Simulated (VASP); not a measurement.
All values below come from PBE GGA, VASP's PBE PAW potentials (set 64) (plane waves; VASP).

The input files of a VASP run:

**INCAR**
```
SYSTEM = LiF
PREC = Accurate
ENCUT = 520
EDIFF = 1E-6
NELM = 100
ALGO = Normal
LREAL = .FALSE.
LASPH = .TRUE.
ISMEAR = 0
SIGMA = 0.05
GGA = PE
LWAVE = .FALSE.
LCHARG = .FALSE.
ISIF = 2
```

File KPOINTS:
```
Automatic mesh
0
Gamma
10 10 10
0 0 0
```

**POSCAR**
```
LiF
1
    0.0000000000     2.0435240000     2.0048890000
    1.9898360000     0.0000000000     2.0048890000
    1.9898360000     2.0435240000     0.0000000000
Li F
1 1
Direct
  0.0000000000   0.0000000000   0.0000000000
  0.4845630000   0.5154370000   0.5154370000
```

POTCAR, in this order: Li_sv F (PBE.64 set). Program: vasp_std.

Output of the run:

**OSZICAR**
```
       N       E                     dE             d eps       ncg     rms          rms(c)
DAV:   1     0.308905992138E+02    0.30891E+02   -0.57805E+03  3254   0.114E+03
DAV:   2    -0.916164640646E+01   -0.40052E+02   -0.39109E+02  3462   0.205E+02
DAV:   3    -0.101372228278E+02   -0.97558E+00   -0.97400E+00  4200   0.306E+01
DAV:   4    -0.101449981873E+02   -0.77754E-02   -0.77722E-02  4144   0.271E+00
DAV:   5    -0.101450558341E+02   -0.57647E-04   -0.57647E-04  3970   0.142E-01    0.455E+00
DAV:   6    -0.962020274218E+01    0.52485E+00   -0.28200E+00  3152   0.131E+01    0.140E+00
DAV:   7    -0.962451419934E+01   -0.43115E-02   -0.20159E-02  4067   0.157E+00    0.856E-01
DAV:   8    -0.963139977593E+01   -0.68856E-02   -0.16391E-02  4117   0.168E+00    0.101E-01
DAV:   9    -0.963148366748E+01   -0.83892E-04   -0.85790E-04  3449   0.322E-01    0.420E-02
DAV:  10    -0.963155293673E+01   -0.69269E-04   -0.14695E-04  3343   0.116E-01    0.668E-03
DAV:  11    -0.963155496229E+01   -0.20256E-05   -0.24943E-06  4374   0.215E-02    0.192E-03
DAV:  12    -0.963155502493E+01   -0.62636E-07   -0.52536E-07  3206   0.875E-03
   1 F= -.96315550E+01 E0= -.96315550E+01  d E =-.356870E-23
```

File OUTCAR:
```
------------------------ aborting loop because EDIFF is reached ----------------------------------------
  FORCE on cell =-STRESS in cart. coord.  units (eV):
  Direction    XX          YY          ZZ          XY          YZ          ZX
  --------------------------------------------------------------------------------------
  Total        0.3477965      0.0692424      0.2149489      0.0000000      0.0000000      0.0000000
  in kB       34.1757783      6.8040136     21.1216755      0.0000000      0.0000000      0.0000000
  external PRESSURE =      20.7004891 kB  Pullay stress =       0.0000000 kB
  volume of cell :       16.30
      direct lattice vectors                 reciprocal lattice vectors
     0.000000000  2.043524000  2.004889000    -0.251276990  0.244675375  0.249390365
     1.989836000  0.000000000  2.004889000     0.251276990 -0.244675375  0.249390365
     1.989836000  2.043524000  0.000000000     0.251276990  0.244675375 -0.249390365
  FREE ENERGIE OF THE ION-ELECTRON SYSTEM (eV)
  ---------------------------------------------------
  free  energy   TOTEN  =        -9.6315550249 eV

  energy  without entropy=       -9.6315550249  energy(sigma->0) =       -9.63155502
```
(Selected blocks of OUTCAR.)

The compound is LiF in the rock salt structure. The cell was not relaxed at this level, atoms are displaced from their ideal sites.
